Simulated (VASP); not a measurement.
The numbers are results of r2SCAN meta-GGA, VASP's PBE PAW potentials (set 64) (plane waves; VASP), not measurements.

Gaps are without spin-orbit coupling.

Order these relaxed crystals by band gap, smallest first: Al3GaN4, P-43m (215); BaAlSiH, P3m1 (156); MgBr2, P-3m1 (164); SnTe, Fm-3m (225).

SnTe, Fm-3m (225) (0.13 eV), BaAlSiH, P3m1 (156) (0.97 eV), Al3GaN4, P-43m (215) (4.00 eV), MgBr2, P-3m1 (164) (5.22 eV)
